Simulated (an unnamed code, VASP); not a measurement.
# SrHfO3 in two plane-wave programs

Wanted: the spread between two codes on one cell, functional and k mesh. The cell is generated by rule, not measured, and may not be a known phase. The cell is taken from a series of runs on this material, whose earlier steps may have relaxed, scaled, displaced or heated it; both programs get it as it stands.

Calculated with the unnamed code; plane waves, with VASP 6.6.1 beside it; PBEsol.

The structure was built from a prototype and need not be the compound's stable phase.

## (1) Starting point

The structure is trigonal, space group R-3c (No. 167). Conventional cell: a = 5.780 Å, b = 5.780 Å, c = 14.042 Å, α = 90.00°, β = 90.00°, γ = 120.00°. Nearest to Sr lie 9 O at 2.51 to 2.90 Å. Hf has 6 O at 2.07 Å nearest. Nearest to O lie 2 Hf at 2.07 Å and 3 Sr at 2.51 to 2.90 Å. Farther neighbours and most contacts between anions are not listed.

## (2) VASP: relaxation of cell and atoms, PBEsol

The relaxed volume is the usual yardstick between codes: in a stiff, nearly cubic crystal its relative difference is about their pressure difference at one cell divided by the bulk modulus.

Lines of VASP's logs that name or quote its potential files are left out.

The input, INCAR:

```
SYSTEM = SrHfO3
PREC = Accurate
ENCUT = 600
EDIFF = 1E-07
NELM = 120
ISMEAR = 0
SIGMA = 0.01
LREAL = .FALSE.
ALGO = Normal
GGA = PS
NBANDS = 48
LASPH = .TRUE.
LORBIT = 11
LWAVE = .FALSE.
LCHARG = .FALSE.
ISIF = 3
IBRION = 2
NSW = 80
EDIFFG = -0.005
GGA_COMPAT = .FALSE.
NELMIN = 4
EFERMI = MIDGAP
KPAR = 2
```

The input, POSCAR:

```
SrHfO3
1.0
    2.8897840000      1.6684170000      4.6806950000
   -2.8897840000      1.6684170000      4.6806950000
    0.0000000000     -3.3368350000      4.6806950000
Sr Hf O
2 2 6
Direct
    0.7500000927      0.7500000927      0.7499998680
    0.2500000072      0.2500000072      0.2499999322
    0.5000000143      0.5000000143      0.4999998645
    0.0000000000      0.0000000000      0.0000000000
    0.1835552104      0.7499999689      0.3164448741
    0.8164448895      0.2500001310      0.6835549261
    0.3164450242      0.1835551612      0.7499998680
    0.6835550756      0.8164449387      0.2499999322
    0.2500001563      0.6835550517      0.8164447386
    0.7499999436      0.3164450482      0.1835550616
```

The input, KPOINTS:

```
Automatic mesh
0
Gamma
6 6 6
0 0 0
```

Potentials, in the order of the species: Sr_sv, Hf_pv and O (PBE family, release 64).

Started as:

```
mpirun -np 2 vasp_std
```

Numbers of over 12 decimals in the logs are rounded to 6 here.

The log of the run:

```text
[banner, memory and clock lines left out]
running    2 mpi-ranks, on    1 nodes
 distrk:  each k-point on    1 cores,    2 groups
 distr:  one band on    1 cores,    1 groups

 POSCAR found type information on POSCAR SrHfO
 POSCAR found :  3 types and      10 ions
|                                                                             |
|               ----> ADVICE to this user running VASP <----                  |
|                                                                             |
|     You enforced a specific xc type in the INCAR file but a different       |
|     [... a line on the potential file left out ...]
|     I HOPE YOU KNOW WHAT YOU ARE DOING!                                     |
|                                                                             |

 LDA part: xc-table for (Slater+PW92), standard interpolation
 POSCAR, INCAR and KPOINTS ok, starting setup
 FFT: planning ... GRIDC
 FFT: planning ... GRID_SOFT
 FFT: planning ... GRID
 WAVECAR not read
 entering main loop
       N       E                     dE             d eps       ncg     rms          rms(c)
DAV:   1     0.521952150802E+03    0.52195E+03   -0.45078E+04  3072   0.173E+03
DAV:   2    -0.673464209630E+02   -0.58930E+03   -0.57286E+03  3912   0.401E+02
DAV:   3    -0.101909890282E+03   -0.34563E+02   -0.34417E+02  4024   0.894E+01
DAV:   4    -0.103077308383E+03   -0.11674E+01   -0.11657E+01  4920   0.129E+01
DAV:   5    -0.103099941683E+03   -0.22633E-01   -0.22631E-01  3928   0.135E+00    0.903E+01
DAV:   6    -0.908815994738E+02    0.12218E+02   -0.64857E+01  3448   0.334E+01    0.770E+01
DAV:   7    -0.906549043146E+02    0.22670E+00   -0.45886E+00  4208   0.103E+01    0.446E+01
DAV:   8    -0.906218383393E+02    0.33066E-01   -0.48568E-01  4272   0.411E+00    0.753E+00
DAV:   9    -0.905925633776E+02    0.29275E-01   -0.19575E-01  3672   0.207E+00    0.353E+00
DAV:  10    -0.905909402563E+02    0.16231E-02   -0.24401E-02  4200   0.753E-01    0.513E-01
DAV:  11    -0.905908677524E+02    0.72504E-04   -0.19210E-03  4016   0.206E-01    0.194E-01
DAV:  12    -0.905908876707E+02   -0.19918E-04   -0.51462E-04  4432   0.113E-01    0.356E-01
DAV:  13    -0.905908790639E+02    0.86068E-05   -0.82965E-05  3944   0.454E-02    0.275E-02
DAV:  14    -0.905908772864E+02    0.17775E-05   -0.95104E-06  4552   0.150E-02    0.144E-02
DAV:  15    -0.905908773030E+02   -0.16590E-07   -0.10800E-06  3760   0.446E-03    0.453E-03
DAV:  16    -0.905908771791E+02    0.12390E-06   -0.72716E-08  2296   0.139E-03    0.142E-03
DAV:  17    -0.905908771732E+02    0.58862E-08   -0.16083E-08  2304   0.623E-04
   1 F= -.90590877E+02 E0= -.90590877E+02  d E =-.905909E+02
[...]
2 F= -.90590313E+02 E0= -.90590313E+02  d E =0.564443E-03
[...]
3 F= -.90596382E+02 E0= -.90596382E+02  d E =-.550438E-02
[...]
4 F= -.90597364E+02 E0= -.90597364E+02  d E =-.982121E-03
[...]
5 F= -.90598632E+02 E0= -.90598632E+02  d E =-.225062E-02
[...]
6 F= -.90599307E+02 E0= -.90599307E+02  d E =-.675188E-03
 trial-energy change:   -0.000675  1 .order   -0.000674   -0.001045   -0.000303
 step:   2.0030(harm=  2.0030)  dis= 0.00489  next Energy=   -90.599368 (dE=-0.735E-03)
 bond charge predicted
       N       E                     dE             d eps       ncg     rms          rms(c)
DAV:   1    -0.905994220971E+02   -0.11474E-03   -0.81180E-02  3072   0.143E+00    0.107E-01
DAV:   2    -0.905994321478E+02   -0.10051E-04   -0.14758E-03  3840   0.184E-01    0.842E-02
DAV:   3    -0.905993902368E+02    0.41911E-04   -0.37860E-05  4064   0.328E-02    0.471E-02
DAV:   4    -0.905993712479E+02    0.18989E-04   -0.32497E-05  3856   0.329E-02    0.135E-02
DAV:   5    -0.905993711517E+02    0.96185E-07   -0.40634E-06  3928   0.979E-03    0.676E-03
DAV:   6    -0.905993708563E+02    0.29536E-06   -0.21068E-07  2992   0.243E-03    0.167E-03
DAV:   7    -0.905993708621E+02   -0.58189E-08   -0.44899E-08  2248   0.111E-03
   7 F= -.90599371E+02 E0= -.90599371E+02  d E =-.738688E-03
 curvature:  -1.56 expect dE=-0.899E-05 dE for cont linesearch -0.683E-08
 trial: gam= 0.05772 g(F)=  0.218E-05 g(S)=  0.360E-05 ort = 0.224E-05 (trialstep = 0.154E+01)
 search vector abs. value=  0.984E-05
 reached required accuracy - stopping structural energy minimisation
```

OUTCAR, selected parts (step 2):

```text
ion  position               nearest neighbor table
   1  0.750  0.750  0.750-   5 2.51   7 2.51  10 2.51   6 2.90   8 2.90   9 2.90   9 2.90   8 2.90
                             6 2.90  10 3.27   5 3.27   7 3.27   4 3.51   3 3.51   4 3.54   3 3.54
   2  0.250  0.250  0.250-   6 2.51   8 2.51   9 2.51   5 2.90   7 2.90  10 2.90  10 2.90   7 2.90
                             5 2.90   9 3.27   6 3.27   8 3.27   3 3.51   4 3.51   4 3.54   4 3.54
   3  0.500  0.500  0.500-  10 2.07   7 2.07   5 2.07   9 2.07   8 2.07   6 2.07   2 3.51   1 3.51
                             1 3.54   1 3.54   1 3.54   2 3.54   2 3.54   2 3.54
   4  0.000  0.000  0.000-   8 2.07   5 2.07   7 2.07  10 2.07   6 2.07   9 2.07   2 3.51   1 3.51
                             1 3.54   2 3.54   2 3.54   2 3.54   1 3.54   1 3.54
   5  0.184  0.750  0.316-   3 2.07   4 2.07   1 2.51   2 2.90   2 2.90   1 3.27
   6  0.816  0.250  0.684-   3 2.07   4 2.07   2 2.51   1 2.90   1 2.90   2 3.27
   7  0.316  0.184  0.750-   3 2.07   4 2.07   1 2.51   2 2.90   2 2.90   1 3.27
   8  0.684  0.816  0.250-   4 2.07   3 2.07   2 2.51   1 2.90   1 2.90   2 3.27
   9  0.250  0.684  0.816-   3 2.07   4 2.07   2 2.51   1 2.90   1 2.90   2 3.27
  10  0.750  0.316  0.184-   3 2.07   4 2.07   1 2.51   2 2.90   2 2.90   1 3.27

  LATTYP: Found a trigonal (rhomboedric) cell.
 ALAT       =     5.7483365016
 COS(alpha) =     0.4945521037

 Subroutine GETGRP returns: Found 12 space group operations
 (whereof  6 operations were pure point group operations)

The static configuration has the point symmetry S_6 .
 The point group associated with its full space group is D_3d.

 Found     32 irreducible k-points:

   k-points           NKPTS =     32   k-points in BZ     NKDIM =     32   number of bands    NBANDS=     48

   dimension x,y,z NGX =    48 NGY =   48 NGZ =   48
   dimension x,y,z NGXF=    96 NGYF=   96 NGZF=   96

   ENCUT  =  600.0 eV  44.10 Ry    6.64 a.u.  11.48 11.48 11.48*2*pi/ulx,y,z

   NELECT =      76.0000    total number of electrons

 k-points in reciprocal lattice and weights: Automatic mesh
   0.00000000  0.00000000  0.00000000       0.005
   0.16666667 -0.00000000  0.00000000       0.028
   0.33333333 -0.00000000  0.00000000       0.028
   0.50000000 -0.00000000  0.00000000       0.014
   0.16666667  0.16666667  0.00000000       0.028
   0.33333333  0.16666667  0.00000000       0.056
   0.50000000  0.16666667  0.00000000       0.056
  -0.33333333  0.16666667 -0.00000000       0.056
  -0.16666667  0.16666667  0.00000000       0.028
[...]
-0.33333333  0.50000000  0.33333333       0.028
   0.50000000  0.50000000  0.50000000       0.005

 average (electrostatic) potential at core
       1 -35.8643       2 -35.8643       3 -37.4960       4 -37.4959       5 -70.7374
       6 -70.7373       7 -70.7374       8 -70.7374       9 -70.7373      10 -70.7374

 E-fermi :   4.1878

 k-point     1 :       0.0000    0.0000    0.0000
  band No.  band energies     occupation
    ...
     34       1.9357      2.00000
     35       1.9357      2.00000
     36       1.9449      2.00000
     37       1.9449      2.00000
     38       2.1038      2.00000
     39       6.2370      0.00000
     40       6.3347      0.00000
     41       6.3347      0.00000
     42       7.4903      0.00000
     43       8.3008      0.00000
    ...

 k-point     2 :       0.1667   -0.0000    0.0000
  band No.  band energies     occupation
    ...
     34       1.7437      2.00000
     35       1.8289      2.00000
     36       1.9479      2.00000
     37       1.9814      2.00000
     38       2.0258      2.00000
     39       6.5340      0.00000
     40       6.6285      0.00000
     41       6.6307      0.00000
     42       7.9111      0.00000
     43       8.4125      0.00000
    ...

 k-point     3 :       0.3333   -0.0000    0.0000
  band No.  band energies     occupation
    ...
     34       1.5651      2.00000
     35       1.5975      2.00000
     36       1.8517      2.00000
     37       1.8950      2.00000
     38       1.9300      2.00000
     39       7.1836      0.00000
     40       7.2997      0.00000
     41       7.3857      0.00000
     42       8.5817      0.00000
     43       8.6729      0.00000
    ...

  Total        0.0082988      0.0082988     -0.0246753     -0.0000000      0.0000000      0.0000000
  in kB        0.0988399      0.0988398     -0.2938850     -0.0000000      0.0000000      0.0000000
  external PRESSURE =      -0.0320684 kB  Pullay stress =       0.0000000 kB

  energy-cutoff  :      600.00
  volume of cell :      134.52
      direct lattice vectors                 reciprocal lattice vectors
     2.883376880  1.664717850  4.670920407     0.173407786  0.100117046  0.071363530
    -2.883376880  1.664717850  4.670920407    -0.173407786  0.100117046  0.071363530
     0.000000000 -3.329436697  4.670920406     0.000000000 -0.200234092  0.071363508

 POSITION                                       TOTAL-FORCE (eV/Angst)
 -----------------------------------------------------------------------------------
      0.00000      0.00000     10.50957         0.000000     -0.000000      0.000000
      0.00000      0.00000      3.50319         0.000000     -0.000000      0.000000
      0.00000      0.00000      7.00638         0.000000     -0.000000      0.000000
     -0.00000     -0.00000      0.00000         0.000000     -0.000000      0.000000
     -1.62435      0.51598      5.83865         0.001371      0.002374      0.000000
      1.62435     -0.51598      8.17411        -0.001371     -0.002374     -0.000000
      0.36533     -1.66472      5.83865        -0.002742     -0.000000     -0.000000
     -0.36533      1.66472      8.17411         0.002742     -0.000000     -0.000000
     -1.25902     -1.14874      8.17411        -0.001371      0.002374      0.000000
      1.25902      1.14874      5.83865         0.001371     -0.002374     -0.000000
 -----------------------------------------------------------------------------------
    total drift:                               -0.000124     -0.003100     -0.002918

  FREE ENERGIE OF THE ION-ELECTRON SYSTEM (eV)
  ---------------------------------------------------
  free  energy   TOTEN  =       -90.5993708621 eV

  energy  without entropy=      -90.5993708621  energy(sigma->0) =      -90.59937086

 reached required accuracy - stopping structural energy minimisation

 total charge
# of ion       s       p       d       tot
------------------------------------------
    1        2.001   5.760   0.217   7.977
    2        2.001   5.760   0.217   7.977
    3        0.350   6.771   1.573   8.693
    4        0.350   6.771   1.573   8.693
    5        1.550   3.497   0.000   5.048
    6        1.550   3.497   0.000   5.048
    7        1.550   3.497   0.000   5.048
    8        1.550   3.497   0.000   5.048
    9        1.550   3.497   0.000   5.048
   10        1.550   3.497   0.000   5.048
--------------------------------------------------
tot         14.003  46.044   3.578  63.626

[... 3 further parts left out ...]
```

CONTCAR:

```
SrHfO3
   1.00000000000000
     2.8833768798849633    1.6647178504979878    4.6709204069913284
    -2.8833768798849633    1.6647178504979878    4.6709204069913284
     0.0000000000000000   -3.3294366966849047    4.6709204062454317
  Sr              Hf              O
     2     2     6
Direct
     0.7500000926999988    0.7500000926999988    0.7499998680000033
     0.2500000072000006    0.2500000072000006    0.2499999321999979
     0.5000000142999994    0.5000000142999994    0.4999998644999977
     0.0000000000000000    0.0000000000000000    0.0000000000000000
     0.1866494022933475    0.7499999689003959    0.3133506822062939
     0.8133506976066518    0.2500001309996034    0.6866491179937075
     0.3133508323070508    0.1866493530929467    0.7499998680000033
     0.6866492674929467    0.8133507468070527    0.2499999321999979
     0.2500001563003937    0.6866492435933433    0.8133505467062914
     0.7499999435996058    0.3133508563066561    0.1866492534937098
```

Harder data sets than Hf_pv exist (the GW ones), and pressures, volumes and forces can shift noticeably with them. The run keeps the 12 symmetry operations of its start, so it cannot find a distortion of lower symmetry.

[end of part 1 of 2]

[Lines on the potential files, build, host, timing and source positions are cut from VASP's logs without a mark.]

[Logs are printed without paths, hosts, clocks, repeated set-up lines and the standing remarks that a program may print on its own settings, such as how far it seeks lower states.]

[Hosts, paths, dates, database ids (printed as entryN), source tags and the programs' standing remarks are cut or masked in the printed files.]

[VASP runs that did not converge can be left out without a line of their own.]
